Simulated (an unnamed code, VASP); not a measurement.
# Ta16Pb in two plane-wave programs, part 2 of 2

Aim: how closely do two programs agree when they are given the same cell, functional and k mesh? The cell is taken from a series of runs on this material, whose earlier steps may have relaxed, scaled, displaced or heated it; both programs get it as it stands.

VASP 6.6.1 and the unnamed code.

So far: Starting point; the unnamed code: single point, PBE.

## 3. VASP: single point, PBE

Level of this step: PBE; plane waves and PAW (Pb_d, Ta_pv) (VASP).

The same cell, functional, mesh and smearing now go to VASP, with its own data sets.

Lines of VASP's logs that name or quote its potential files are left out.

The input, INCAR:

```
SYSTEM = Ta16Pb
PREC = Accurate
ENCUT = 400
EDIFF = 1E-06
NELM = 120
ISMEAR = -1
SIGMA = 0.05
LREAL = .FALSE.
ALGO = Normal
GGA = PE
NBANDS = 117
LASPH = .TRUE.
LORBIT = 11
LWAVE = .FALSE.
LCHARG = .FALSE.
ISIF = 2
LDIPOL = .TRUE.
IDIPOL = 3
DIPOL = 0.5 0.5 0.458
LVHAR = .TRUE.
GGA_COMPAT = .FALSE.
NELMDL = -8
KPAR = 4
```

The input, POSCAR:

```
Ta16Pb
1.0
    6.6200000000      0.0000000000      0.0000000000
    3.3100000000      4.6810468915      0.0000000000
    0.0000000000      0.0000000000     24.6715703372
Pb Ta
1 16
Direct
    0.2494575579      0.0000000000      0.6855533342
    0.9881390778      0.0000000000      0.5852569091
    0.5113678628      0.0000000000      0.5852876407
    0.0094180550      0.4806821977      0.5866268821
    0.4901002527      0.5193178023      0.5866268821
    0.7498773474      0.5000210263      0.4936288844
    0.2498983738      0.4999789737      0.4936288844
    0.7498347368      0.0000000000      0.4926738153
    0.2499258055      0.0000000000      0.4947679128
    0.0000000000      0.0000000000      0.3988608470
    0.5000000000      0.0000000000      0.3988608470
    0.0000000000      0.5000000000      0.3988608470
    0.5000000000      0.5000000000      0.3988608470
    0.7500000000      0.5000000000      0.3039936210
    0.2500000000      0.5000000000      0.3039936210
    0.7500000000      0.0000000000      0.3039936210
    0.2500000000      0.0000000000      0.3039936210
```

The input, KPOINTS:

```
Automatic mesh
0
Gamma
8 8 1
0 0 0
```

Potentials, in the order of the species: Pb_d and Ta_pv (PBE family, release 64).

Run with:

```sh
mpirun -np 4 vasp_std
```

Numbers of over 12 decimals in the logs are rounded to 6 here.

The log of the run:

```text
[banner, memory and clock lines left out]
running    4 mpi-ranks, on    1 nodes
 distrk:  each k-point on    1 cores,    4 groups
 distr:  one band on    1 cores,    1 groups

 POSCAR found type information on POSCAR PbTa
 POSCAR found :  2 types and      17 ions
|                                                                             |
|               ----> ADVICE to this user running VASP <----                  |
|                                                                             |
|     You have a (more or less) 'large supercell' and for larger cells it     |
|     might be more efficient to use real-space projection operators.         |
|     Therefore, try LREAL= Auto in the INCAR file.                           |
|     Mind: For very accurate calculation, you might also keep the            |
|     reciprocal projection scheme (i.e. LREAL=.FALSE.).                      |
|                                                                             |

 LDA part: xc-table for (Slater+PW92), standard interpolation
 POSCAR, INCAR and KPOINTS ok, starting setup
 FFT: planning ... GRIDC
 FFT: planning ... GRID_SOFT
 FFT: planning ... GRID
 WAVECAR not read
 entering main loop
       N       E                     dE             d eps       ncg     rms          rms(c)
DAV:   1     0.163001535703E+04    0.16300E+04   -0.94391E+04  6130   0.122E+03
DAV:   2    -0.949477255137E+02   -0.17250E+04   -0.16801E+04  5515   0.388E+02
DAV:   3    -0.193253252247E+03   -0.98306E+02   -0.92093E+02  6444   0.904E+01
DAV:   4    -0.198813632772E+03   -0.55604E+01   -0.54079E+01  6540   0.187E+01
DAV:   5    -0.199135145347E+03   -0.32151E+00   -0.31826E+00  7124   0.387E+00
DAV:   6    -0.199149854739E+03   -0.14709E-01   -0.14645E-01  7092   0.827E-01
DAV:   7    -0.199151155573E+03   -0.13008E-02   -0.12978E-02  8012   0.192E-01
DAV:   8    -0.199151203503E+03   -0.47930E-04   -0.47873E-04  6132   0.337E-02    0.516E+01
DAV:   9    -0.215063769718E+03   -0.15913E+02   -0.14434E+02  6596   0.440E+01    0.299E+01
DAV:  10    -0.291102359670E+03   -0.76039E+02   -0.70581E+02  7090   0.473E+01    0.368E+01
DAV:  11    -0.257875352217E+03    0.33227E+02   -0.85965E+02  7378   0.646E+01    0.344E+01
DAV:  12    -0.193409764361E+03    0.64466E+02   -0.18842E+02  6639   0.268E+01    0.148E+01
DAV:  13    -0.186980192740E+03    0.64296E+01   -0.52491E+01  6908   0.140E+01    0.830E+00
DAV:  14    -0.185020460458E+03    0.19597E+01   -0.17101E+01  6412   0.896E+00    0.489E+00
[...]
DAV:  31    -0.184206067395E+03   -0.16955E-04   -0.13973E-06  3852   0.271E-03    0.380E-03
DAV:  32    -0.184206087164E+03   -0.19770E-04   -0.15070E-06  3772   0.435E-03    0.221E-03
DAV:  33    -0.184206100253E+03   -0.13088E-04   -0.60511E-07  3668   0.221E-03    0.187E-03
DAV:  34    -0.184206114215E+03   -0.13962E-04   -0.83281E-07  3604   0.284E-03    0.729E-04
DAV:  35    -0.184206118633E+03   -0.44182E-05   -0.16693E-07  3212   0.134E-03    0.504E-04
DAV:  36    -0.184206121514E+03   -0.28806E-05   -0.10410E-07  3180   0.904E-04    0.372E-04
DAV:  37    -0.184206122730E+03   -0.12154E-05   -0.67089E-08  3100   0.605E-04    0.324E-04
DAV:  38    -0.184206123088E+03   -0.35800E-06   -0.33810E-08  2980   0.494E-04
   1 F= -.18420612E+03 E0= -.18410847E+03  d E =-.195314E+00
```

OUTCAR, selected parts (step 3):

```text
ion  position               nearest neighbor table
   1  0.249  0.000  0.686-   2 3.02   3 3.02   4 3.32   5 3.32
   2  0.988  0.000  0.585-   8 2.78   9 2.83   4 2.84   5 2.84   5 2.90   4 2.90   1 3.02   3 3.16
                             6 3.25   7 3.25   3 3.46
   3  0.511  0.000  0.585-   8 2.78   9 2.83   5 2.84   4 2.84   4 2.90   5 2.90   1 3.02   2 3.16
                             7 3.26   6 3.26   2 3.46
   4  0.009  0.481  0.587-   6 2.83   7 2.83   3 2.84   2 2.84   2 2.90   3 2.90   9 3.19   5 3.31
                             5 3.31   1 3.32   8 3.36
   5  0.490  0.519  0.587-   7 2.83   6 2.83   3 2.84   2 2.84   2 2.90   3 2.90   9 3.19   4 3.31
                             4 3.31   1 3.32   8 3.36
   6  0.750  0.500  0.494-   4 2.83   5 2.83  13 2.86  12 2.86   8 2.87   9 2.87   9 2.87   8 2.87
                             2 3.25   3 3.26  11 3.31  10 3.31   7 3.31   7 3.31
   7  0.250  0.500  0.494-   5 2.83   4 2.83  12 2.86  13 2.86   8 2.87   9 2.87   9 2.87   8 2.87
                             2 3.25   3 3.26  11 3.31  10 3.31   6 3.31   6 3.31
   8  0.750  0.000  0.493-   2 2.78   3 2.78  11 2.84  10 2.85   7 2.87   6 2.87   6 2.87   7 2.87
                            13 3.29  12 3.29   9 3.31   9 3.31   4 3.36   5 3.36
   9  0.250  0.000  0.495-   3 2.83   2 2.83   6 2.87   7 2.87   7 2.87   6 2.87  10 2.89  11 2.89
                             4 3.19   5 3.19   8 3.31   8 3.31  12 3.33  13 3.33
  10  0.000  0.000  0.399-   8 2.85  16 2.87  17 2.87  12 2.87  12 2.87  13 2.87  13 2.87   9 2.89
                             7 3.31   6 3.31  15 3.31  14 3.31  11 3.31  11 3.31
  11  0.500  0.000  0.399-   8 2.84  16 2.87  17 2.87  13 2.87  12 2.87  13 2.87  12 2.87   9 2.89
                             7 3.31   6 3.31  14 3.31  15 3.31  10 3.31  10 3.31
  12  0.000  0.500  0.399-   7 2.86   6 2.86  14 2.87  15 2.87  10 2.87  10 2.87  11 2.87  11 2.87
                             8 3.29  17 3.31  16 3.31  13 3.31  13 3.31   9 3.33
  13  0.500  0.500  0.399-   6 2.86   7 2.86  14 2.87  15 2.87  11 2.87  10 2.87  11 2.87  10 2.87
                             8 3.29  16 3.31  17 3.31  12 3.31  12 3.31   9 3.33
  14  0.750  0.500  0.304-  12 2.87  13 2.87  16 2.87  16 2.87  17 2.87  17 2.87  10 3.31  11 3.31
                            15 3.31  15 3.31
  15  0.250  0.500  0.304-  12 2.87  13 2.87  17 2.87  16 2.87  17 2.87  16 2.87  11 3.31  10 3.31
                            14 3.31  14 3.31
  16  0.750  0.000  0.304-  10 2.87  11 2.87  14 2.87  14 2.87  15 2.87  15 2.87  12 3.31  13 3.31
                            17 3.31  17 3.31
  17  0.250  0.000  0.304-  10 2.87  11 2.87  15 2.87  14 2.87  15 2.87  14 2.87  13 3.31  12 3.31
                            16 3.31  16 3.31

  LATTYP: Found a base centered orthorhombic cell.
 ALAT       =     6.6200000000
 B/A-ratio  =     1.4142135624
 C/A-ratio  =     3.7268233138

 Subroutine GETGRP returns: Found  2 space group operations
 (whereof  2 operations were pure point group operations)

The static configuration has the point symmetry C_1h.

 Found     21 irreducible k-points:

   k-points           NKPTS =     21   k-points in BZ     NKDIM =     21   number of bands    NBANDS=    117

   dimension x,y,z NGX =    48 NGY =   40 NGZ =  162
   dimension x,y,z NGXF=    96 NGYF=   80 NGZF=  324

   ENCUT  =  400.0 eV  29.40 Ry    5.42 a.u.  10.80  9.35 40.23*2*pi/ulx,y,z

   NELECT =     190.0000    total number of electrons

 k-points in reciprocal lattice and weights: Automatic mesh
   0.00000000  0.00000000  0.00000000       0.016
   0.12500000  0.00000000  0.00000000       0.062
   0.25000000  0.00000000  0.00000000       0.062
   0.37500000  0.00000000  0.00000000       0.062
   0.50000000  0.00000000  0.00000000       0.031
   0.00000000  0.12500000  0.00000000       0.031
   0.25000000  0.12500000  0.00000000       0.031
   0.37500000  0.12500000  0.00000000       0.062
   0.50000000  0.12500000  0.00000000       0.062
[...]
-0.12500000  0.37500000  0.00000000       0.062
   0.00000000  0.50000000  0.00000000       0.016

 dipolmoment           0.000000      0.000000     -0.077137 electrons x Angstroem

 average (electrostatic) potential at core
       1 -97.1482       2 -42.4721       3 -42.4729       4 -42.6666       5 -42.6666
       6 -42.1853       7 -42.1853       8 -42.0840       9 -42.2203      10 -42.2285
      11 -42.2283      12 -42.2102      13 -42.2102      14 -42.6315      15 -42.6315
      16 -42.6334      17 -42.6367

 E-fermi :  -0.2001

 k-point     1 :       0.0000    0.0000    0.0000
  band No.  band energies     occupation
    ...
     87      -0.5273      1.99713
     88      -0.4983      1.99487
     89      -0.4177      1.97456
     90      -0.3472      1.89971
     91      -0.2863      1.69751
     92      -0.1326      0.41162
     93       0.1506      0.00180
     94       0.2118      0.00053
     95       0.3284      0.00005
     96       0.3662      0.00002
    ...

 k-point     2 :       0.1250    0.0000    0.0000
  band No.  band energies     occupation
    ...
     88      -0.5165      1.99644
     89      -0.4773      1.99221
     90      -0.3452      1.89591
     91      -0.2815      1.67192
     92      -0.2711      1.61060
     93       0.0217      0.02340
     94       0.1492      0.00185
     95       0.1933      0.00076
     96       0.2486      0.00025
     97       0.3653      0.00002
    ...

 k-point     3 :       0.2500    0.0000    0.0000
  band No.  band energies     occupation
    ...
     90      -0.4864      1.99351
     91      -0.4654      1.99013
     92      -0.4141      1.97270
     93      -0.2887      1.70956
     94      -0.1832      0.83250
     95      -0.1375      0.44482
     96      -0.0265      0.06027
     97       0.0414      0.01585
     98       0.2199      0.00045
     99       0.2548      0.00022
    ...

  Total       -9.3726923    -11.1493572     -3.8478596      0.0000000      0.0000000      0.0331398
  in kB      -19.6416139    -23.3648306     -8.0636566      0.0000000      0.0000000      0.0694485
  external PRESSURE =     -17.0233670 kB  Pullay stress =       0.0000000 kB

  energy-cutoff  :      400.00
  volume of cell :      764.54
      direct lattice vectors                 reciprocal lattice vectors
     6.620000000  0.000000000  0.000000000     0.151057402 -0.106813713  0.000000000
     3.310000000  4.681046892  0.000000000     0.000000000  0.213627426  0.000000000
     0.000000000  0.000000000 24.671570337     0.000000000  0.000000000  0.040532483

 POSITION                                       TOTAL-FORCE (eV/Angst)
 -----------------------------------------------------------------------------------
      1.65141      0.00000     16.91368         0.001171      0.000000      0.014164
      6.54148      0.00000     14.43921         0.017287      0.000000      0.034595
      3.38526      0.00000     14.43997        -0.014454      0.000000      0.032793
      1.65341      2.25010     14.47301         0.001522      0.031481      0.016845
      4.96341      2.43095     14.47301         0.001522     -0.031481      0.016845
      6.61926      2.34062     12.17860        -0.000044     -0.002295      0.012872
      3.30926      2.34043     12.17860        -0.000044      0.002295      0.012872
      4.96391      0.00000     12.15504         0.002875      0.000000     -0.004318
      1.65451      0.00000     12.20670        -0.002765      0.000000     -0.022209
      0.00000      0.00000      9.84052         0.010695      0.000000     -0.477771
      3.31000      0.00000      9.84052        -0.014766      0.000000     -0.477925
      1.65500      2.34052      9.84052        -0.002062     -0.016636     -0.478398
      4.96500      2.34052      9.84052        -0.002062      0.016636     -0.478398
      6.62000      2.34052      7.50000         0.000326     -0.000087      0.474774
      3.31000      2.34052      7.50000         0.000326      0.000087      0.474774
      4.96500      0.00000      7.50000         0.000562      0.000000      0.429732
      1.65500      0.00000      7.50000        -0.000089      0.000000      0.418750
 -----------------------------------------------------------------------------------
    total drift:                               -0.000172     -0.000001     -0.001231

  FREE ENERGIE OF THE ION-ELECTRON SYSTEM (eV)
  ---------------------------------------------------
  free  energy   TOTEN  =      -184.2061230875 eV

  energy  without entropy=     -184.0108090376  energy(sigma->0) =     -184.10846606

 vacuum level on the upper side and lower side of the slab         4.176         4.627

 total charge
# of ion       s       p       d       tot
------------------------------------------
    1        1.369   0.801   9.803  11.974
    2        0.378   6.119   2.395   8.892
    3        0.378   6.119   2.395   8.892
    4        0.375   6.106   2.358   8.839
    5        0.375   6.106   2.358   8.839
    6        0.370   6.181   2.377   8.928
    7        0.370   6.181   2.377   8.928
    8        0.376   6.170   2.423   8.969
    9        0.370   6.184   2.367   8.920
   10        0.368   6.177   2.358   8.903
   11        0.368   6.177   2.358   8.903
   12        0.368   6.177   2.359   8.905
   13        0.368   6.177   2.359   8.905
   14        0.375   6.088   2.359   8.823
   15        0.375   6.088   2.359   8.823
   16        0.375   6.088   2.360   8.823
   17        0.374   6.088   2.361   8.823
--------------------------------------------------
tot          7.335  99.028  47.725 154.088

[... 3 further parts left out ...]
```

## 4. Side by side

Known differences besides the potentials themselves: the data sets hold 222 valence electrons in the unnamed code (on its default PAW (the set named soft_2) files) and 190 in VASP; the cutoff is 420 eV in the unnamed code and 400 eV in VASP. Total energies have different zeros and are not compared.

Both answers:

| quantity | unnamed code | VASP | difference |
| --- | --- | --- | --- |
| work function, lower of the two faces (eV) | 4.38 | 4.38 | 0.00 |
| work function, higher of the two faces (eV) | 4.83 | 4.83 | 0.00 |

Forces on 7 of the 17 atoms, those with the largest forces and the largest differences (eV/Å; atoms numbered as in POSCAR):

```csv
atom,"unnamed code x, y, z","VASP x, y, z"
Ta10,"0.011, 0.000, -0.469","0.011, 0.000, -0.478"
Ta11,"-0.015, 0.000, -0.469","-0.015, 0.000, -0.478"
Ta12,"-0.002, -0.016, -0.471","-0.002, -0.017, -0.478"
Ta13,"-0.002, 0.016, -0.471","-0.002, 0.017, -0.478"
Ta14,"0.000, 0.000, 0.476","0.000, 0.000, 0.475"
Ta15,"0.000, 0.000, 0.476","0.000, 0.000, 0.475"
Ta16,"0.001, 0.000, 0.430","0.001, 0.000, 0.430"
```

The forces differ by 3.0 meV/Å r.m.s., which is 1.6 % of the r.m.s. force of 0.184 eV/Å (both taken over all components). Where the cell holds vacuum, a pressure given here is an average over it and none of the material.

## 5. Outcome

```json
{"r.m.s. force difference (single point, PBE)": "3.0 meV/Å"}
```

What this shows: The r.m.s. force difference is 3.0 meV/Å (single point, PBE), within the 12 meV/Å picked in this series as the mark of a large difference. The data sets hold unlike numbers of valence electrons (222 in the unnamed code and 190 in VASP), so part of the differences may come from the potentials. How closely two codes agree says nothing of how well the functional describes the real material.

[Lines on the potential files, build, host, timing and source positions are cut from VASP's logs without a mark.]

[Logs are printed without paths, hosts, clocks, repeated set-up lines and the standing remarks that a program may print on its own settings, such as how far it seeks lower states.]

[Hosts, paths, dates, database ids (printed as entryN), source tags and the programs' standing remarks are cut or masked in the printed files.]

[VASP runs that did not converge can be left out without a line of their own.]
